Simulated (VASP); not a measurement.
Computed with PBE GGA + U (Dudarev), VASP's PBE PAW potentials (set 64) (plane waves; VASP).

Input for VASP

INCAR:
```
ALGO  =  Normal
EDIFF  =  1E-6
ENCUT  =  520
GGA  =  PE
ISIF  =  2
ISMEAR  =  0
LASPH  =  .TRUE.
LCHARG  =  .FALSE.
LDAU  =  .TRUE.
LDAUJ  =  0 0
LDAUL  =  2 -1
LDAUPRINT  =  1
LDAUTYPE  =  2
LDAUU  =  2.0 0
LMAXMIX  =  4
LORBIT  =  10
LREAL  =  .FALSE.
LWAVE  =  .FALSE.
NELM  =  100
PREC  =  Accurate
SIGMA  =  0.05
SYSTEM  =  MoC
```

File POSCAR:
```
MoC
1.0
  3.9638470000   0.0000000000   0.0000000000
 -1.9819230000   3.4327920000   0.0000000000
  0.0000000000   0.0000000000   5.5246320000
Mo C
2 2
Cart
  0.0000000000   0.0000000000   0.0000000000
  0.0000000000   0.0000000000   2.7623160000
 -0.0000016486   2.2885291443   1.3811580000
  1.9819256486   1.1442628557   4.1434740000
```

**KPOINTS**
```
Automatic mesh
0
Gamma
6 6 4
0 0 0
```

POTCAR, in this order: Mo_sv C (PBE.64 set). Program: vasp_std.

Output

**OSZICAR**
```
       N       E                     dE             d eps       ncg     rms          rms(c)
DAV:   1     0.296153432047E+03    0.29615E+03   -0.20334E+04   988   0.156E+03
DAV:   2    -0.168753360310E+02   -0.31303E+03   -0.30827E+03  1056   0.423E+02
DAV:   3    -0.328247152336E+02   -0.15949E+02   -0.15733E+02  1348   0.748E+01
DAV:   4    -0.331650171352E+02   -0.34030E+00   -0.32152E+00  1158   0.939E+00
DAV:   5    -0.331794720856E+02   -0.14455E-01   -0.14423E-01  1268   0.148E+00    0.180E+01
DAV:   6    -0.323259657224E+02    0.85351E+00   -0.13970E+02  1136   0.464E+01    0.168E+01
DAV:   7    -0.261635675600E+02    0.61624E+01   -0.39114E+01  1192   0.243E+01    0.310E+00
DAV:   8    -0.260979501074E+02    0.65617E-01   -0.90647E-01  1126   0.548E+00    0.167E+00
DAV:   9    -0.260663999395E+02    0.31550E-01   -0.25342E-01  1184   0.280E+00    0.712E-01
DAV:  10    -0.260678618738E+02   -0.14619E-02   -0.50993E-02  1314   0.126E+00    0.323E-01
DAV:  11    -0.260667810754E+02    0.10808E-02   -0.16996E-02  1258   0.495E-01    0.990E-02
DAV:  12    -0.260667530161E+02    0.28059E-04   -0.14810E-03  1316   0.147E-01    0.497E-02
DAV:  13    -0.260667550507E+02   -0.20346E-05   -0.16061E-04  1280   0.694E-02    0.114E-02
DAV:  14    -0.260667556497E+02   -0.59905E-06   -0.16835E-05  1140   0.163E-02    0.357E-03
DAV:  15    -0.260667560329E+02   -0.38312E-06   -0.71245E-07   666   0.473E-03
   1 F= -.26066756E+02 E0= -.26059409E+02  d E =-.146949E-01
```

### OUTCAR
```
------------------------ aborting loop because EDIFF is reached ----------------------------------------
  FORCE on cell =-STRESS in cart. coord.  units (eV):
  Direction    XX          YY          ZZ          XY          YZ          ZX
  --------------------------------------------------------------------------------------
  Total      -23.0588644    -23.0588617    -16.2392266     -0.0000034      0.0000000      0.0000000
  in kB     -491.4516193   -491.4515624   -346.1052590     -0.0000716      0.0000000      0.0000000
  external PRESSURE =    -443.0028135 kB  Pullay stress =       0.0000000 kB
  volume of cell :       75.17
      direct lattice vectors                 reciprocal lattice vectors
     3.963847000  0.000000000  0.000000000     0.252280171  0.145653996  0.000000000
    -1.981923000  3.432792000  0.000000000     0.000000000  0.291308066  0.000000000
     0.000000000  0.000000000  5.524632000     0.000000000  0.000000000  0.181007531
 POSITION                                       TOTAL-FORCE (eV/Angst)
 -----------------------------------------------------------------------------------
      0.00000      0.00000      0.00000        -0.000000      0.000000      0.000000
      0.00000      0.00000      2.76232         0.000000      0.000000      0.000000
     -0.00000      2.28853      1.38116         0.000000     -0.000000      0.000000
      1.98193      1.14426      4.14347        -0.000000      0.000000     -0.000000
 -----------------------------------------------------------------------------------
    total drift:                                0.000000      0.000000      0.000000
  FREE ENERGIE OF THE ION-ELECTRON SYSTEM (eV)
  ---------------------------------------------------
  free  energy   TOTEN  =       -26.0667560329 eV

  energy  without entropy=      -26.0520611592  energy(sigma->0) =      -26.05940860

 total charge

# of ion       s       p       d       tot
------------------------------------------
    1        2.230   6.080   3.525  11.836
    2        2.230   6.080   3.525  11.836
    3        0.894   1.166   0.000   2.060
    4        0.894   1.166   0.000   2.060
--------------------------------------------------
tot          6.249  14.492   7.050  27.791
```
(Selected blocks of OUTCAR.)

The structure was generated: MoC was put into the NiAs type (P6_3/mmc), which need not be its known phase. The cell was not relaxed at this level. The k-mesh is coarse (spacing up to 0.31 per Å, 2π included), so the numbers may not be converged in it. The run is one of a series of settings (LDAU = .TRUE., LDAUJ = 0 0, LDAUL = 2 -1, LDAUTYPE = 2, LDAUU = 2.0 0 against the base run), some of them coarse on purpose. VASP warned that the highest band is occupied, so more bands are needed.
